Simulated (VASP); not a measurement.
# BaAu2 (P1) in VASP: single point with PBE

Aim: the single point of BaAu2 with PBE.

Program: VASP 6.6.1. These are calculated values, not measurements. Logs are shortened: lines on timing, memory, paths and dates and some standing lists are left out, and cuts for length are marked.

### Step 1. The cell of the first run

The typed cell holds 3 atoms: a = 4.790 Å, b = 4.787 Å, c = 4.108 Å, α = 90.06°, β = 90.01°, γ = 119.98°.

### Step 2. Single point, PBE

INCAR reads:

```
ALGO = Normal
EDIFF = 1E-6
ENCUT = 500
GGA = PE
GGA_COMPAT = F
ISIF = 2
ISMEAR = -1
LASPH = T
LCHARG = T
LELF = T
LREAL = F
LVHAR = T
LWAVE = F
NBANDS = 23
NELM = 120
PREC = Accurate
SIGMA = 0.0118
```

KPOINTS reads:

```
Automatic mesh
0
Gamma
  4 4 5
  0 0.5 0.5
```

POSCAR reads:

```
BaAu2
1.0
    4.7899680000      0.0015150000     -0.0002400000
   -2.3936720000      4.1458410000     -0.0023300000
   -0.0002060000     -0.0024260000      4.1079030000
Ba Au
1 2
Direct
    0.0346470000      0.1059190000      0.0288820000
    0.2801050000      0.6982430000      0.4962460000
    0.6964570000      0.2198910000      0.5622130000
```

Potentials or basis: VASP PAW PBE potentials, release 64 (Ba_sv, Au).

Run with:

```console
$ cat potpaw_PBE.64/Ba_sv/POTCAR potpaw_PBE.64/Au/POTCAR > POTCAR
$ mpirun -np 1 vasp_std > vasp.out
```

OUTCAR:

```text
EDIFF = 1E-6
   ENCUT = 500
   GGA = PE
   ISIF = 2
   ISMEAR = -1
   LASPH = T
   LREAL = F
   NELM = 120
   PREC = Accurate

 ion  position               nearest neighbor table
   1  0.035  0.106  0.029-   3 2.74   3 2.93   2 3.13   2 3.30   2 3.34   2 3.50   3 3.51   3 3.66
                             2 3.68   2 3.82   3 4.17
   2  0.280  0.698  0.496-   3 2.30   3 2.60   1 3.13   1 3.30   1 3.34   1 3.50   1 3.68   1 3.82

   3  0.696  0.220  0.562-   2 2.30   2 2.60   1 2.74   1 2.93   1 3.51   1 3.66   1 4.17

  LATTYP: Found a triclinic cell.
 ALAT       =     4.7898646030
 B/A-ratio  =     1.0000216379
 C/A-ratio  =     0.8576241840
 COS(alpha) =     0.0001004387
 COS(beta)  =     0.0010729878
 COS(gamma) =     0.5005585659

  Lattice vectors:

 A1 = (   2.3962960000,   4.1473560000,  -0.0025700000)
 A2 = (   4.7899680000,   0.0015150000,  -0.0002400000)
 A3 = (   0.0002060000,   0.0024260000,  -4.1079030000)

Analysis of symmetry for initial positions (statically):
=====================================================================
 Subroutine PRICEL returns:
 Original cell was already a primitive cell.

 Routine SETGRP: Setting up the symmetry group for a
 triclinic supercell.

 Subroutine GETGRP returns: Found  1 space group operations
 (whereof  1 operations were pure point group operations)
 out of a pool of  2 trial point group operations.

The static configuration has the point symmetry C_1 .

Analysis of symmetry for dynamics (positions and initial velocities):
=====================================================================
 Subroutine PRICEL returns:
 Original cell was already a primitive cell.

 Routine SETGRP: Setting up the symmetry group for a
 triclinic supercell.

 Subroutine GETGRP returns: Found  1 space group operations
 (whereof  1 operations were pure point group operations)
 out of a pool of  2 trial point group operations.

The dynamic configuration has the point symmetry C_1 .

 Subroutine INISYM returns: Found  1 space group operations
 (whereof  1 operations are pure point group operations),
 and found     1 'primitive' translations

----------------------------------------------------------------------------------------

                                     Primitive cell
[... 82 lines left out ...]
   NGXF,Y,Z  is equivalent  to a cutoff of  24.99, 25.00, 24.28 a.u.
 SYSTEM =  unknown system
   PREC   = accura    normal or accurate (medium, high low for compatibility)
   ISTART =      0    job   : 0-new  1-cont  2-samecut
   ICHARG =      2    charge: 1-file 2-atom 10-const
   ISPIN  =      1    spin polarized calculation?
   LNONCOLLINEAR =      F non collinear calculations
   LSORBIT =      F    spin-orbit coupling
   LASPH  =      T    aspherical Exc in radial PAW
   ENCUT  =  500.0 eV  36.75 Ry    6.06 a.u.   8.73  8.73  7.49*2*pi/ulx,y,z
   NELM   =    120;   NELMIN=  2; NELMDL= -5     # of ELM steps
   EDIFF  = 0.1E-05   stopping-criterion for ELM
   LREAL  =      F    real-space projection
   EDIFFG = 0.1E-04   stopping-criterion for IOM
   NSW    =      0    number of steps for IOM
   IBRION =     -1    ionic relax: 0-MD 1-quasi-New 2-CG
   NFREE  =      0    steps in history (QN), initial steepest desc. (CG)
   ISIF   =      2    stress and relaxation
   ISYM   =      2    0-nonsym 1-usesym 2-fastsym
   POTIM  = 0.5000    time-step for ionic-motion
   TEBEG  =    0.0;   TEEND  =   0.0 temperature during run
   PSTRESS=    0.0 pullay stress
   NELECT =      32.0000    total number of electrons
   NUPDOWN=      -1.0000    fix difference up-down
   EMIN   =  10.00;   EMAX   =-10.00  energy-range for DOS
   EFERMI =   0.00;   METHOD = LEGACY
   ISMEAR =    -1;   SIGMA  =   0.01  broadening in eV -4-tet -1-fermi 0-gaus
   EFERMI_NEDOS =   21; number of points for ismear=-14 and -15
   IALGO  =     38    algorithm
   IMIX   =      4    mixing-type and parameters
     AMIX     =   0.40;   BMIX     =  1.00
     AMIX_MAG =   1.60;   BMIX_MAG =  1.00
  volume/ion in A,a.u.               =      27.20       183.54
  Fermi-wavevector in a.u.,A,eV,Ry     =   1.198331  2.264516 19.537913  1.435996
  Thomas-Fermi vector in A             =   2.334222
   LORBIT       =      0    0 simple, 1 ext, 2 COOP (PROOUT), +10 PAW based schemes
   GGA     = PE    functional components
   LHFCALC =     F    Hartree Fock is set to
   AEXX    =    0.0000 exact exchange contribution
   IVDW    =     0    specifies the selected vdW correction
   LEPSILON=     F    determine dielectric tensor
   LRPA    =     F    only Hartree local field effects (RPA)
 non-spin polarized calculation
  energy-cutoff  :      500.00
  volume of cell :       81.59
 maximum number of plane-waves:      2085
 NGX is ok and might be reduce to    36
   NGX = 17   NGY = 17   NGZ = 15

 number of electron      32.0000000 magnetization

 Free energy of the ion-electron system (eV)
  ---------------------------------------------------
  ext. energy  EPLUGINS =         0.00000000
  ---------------------------------------------------
  free energy    TOTEN  =        -8.36221148 eV

  energy without entropy =       -8.36110166  energy(sigma->0) =       -8.36165657

 E-fermi :   5.4889     XC(G=0): -10.0431

 val. band max:        5.4450183670   @ k =  -0.2500   0.1250   0.1000
 cond. band min:       5.4901545439   @ k =   0.2500  -0.3750   0.3000
 fundamental gap:      0.0451361770
 Fermi energy:         5.4888798815

 k-point     1 :      -0.0000    0.1250    0.1000
  band No.  band energies     occupation
      1     -22.5887      2.00000
      2      -8.0467      2.00000
      3      -7.9218      2.00000
      4      -7.8280      2.00000
      5      -2.7131      2.00000
      6      -0.9910      2.00000
[... 613 lines left out ...]
     22      10.7313      0.00000
     23      12.0740      0.00000

 [... further k-points ...]
[... 5 lines left out ...]
  --------------------------------------------------------------------------------------
  -------------------------------------------------------------------------------------
  Total        7.4266452     14.8948195      7.7005385      4.0569266      1.2741361      1.6899897
  in kB      145.8339623    292.4834152    151.2122923     79.6641920     25.0196844     33.1856291
  external PRESSURE =     196.5098899 kB  Pullay stress =       0.0000000 kB

 VOLUME and BASIS-vectors are now :
 -----------------------------------------------------------------------------
  energy-cutoff  :      500.00
  volume of cell :       81.59
      direct lattice vectors                 reciprocal lattice vectors
     4.789968000  0.001515000 -0.000240000     0.208731549  0.120514765  0.000081640
    -2.393672000  4.145841000 -0.002330000    -0.000076269  0.241161629  0.000142419
    -0.000206000 -0.002426000  4.107903000     0.000012152  0.000143828  0.243433292

 POSITION                                       TOTAL-FORCE (eV/Angst)
 -----------------------------------------------------------------------------------
     -0.08758      0.43911      0.11839         2.374757     -1.431783      0.493658
     -0.32977      2.89402      2.03684        -1.305869     -4.027597     -0.313801
      2.80954      0.91132      2.30884        -1.068888      5.459381     -0.179856
 -----------------------------------------------------------------------------------
    total drift:                               -0.000061      0.000644     -0.000004

  FREE ENERGIE OF THE ION-ELECTRON SYSTEM (eV)
  ---------------------------------------------------
  free  energy   TOTEN  =        -8.3622114769 eV

  energy  without entropy=       -8.3611016641  energy(sigma->0) =       -8.36165657
```

Run time: 51 s. Hardware: 1 thread of Intel Xeon 8481C, shared host; peak memory 0.23 GiB.

What came out:

```
Free energy            : -8.3622 eV
Pressure               : 19.7 GPa
Largest force          : 5.566 eV/Å
Band gap on the k mesh : zero (bands 16 and 17 overlap by 0.36 eV)
```

Forces in eV/Å, atoms in the order of the input:
```
Ba   2.375 -1.432  0.494
Au  -1.306 -4.028 -0.314
Au  -1.069  5.459 -0.180
```

Stress tensor (GPa, compression positive):
```
14.58  7.97  3.32
 7.97 29.25  2.50
 3.32  2.50 15.12
```

Caveat: the k points lie up to 0.38 Å⁻¹ apart; spin-orbit coupling is left out, which moves the levels of the heavy elements; forces of over 1 eV/Å act on the atoms, so gaps and moduli don't describe the material at rest.

The gap in the log of VASP goes by the Fermi energy; the results here count the filled bands.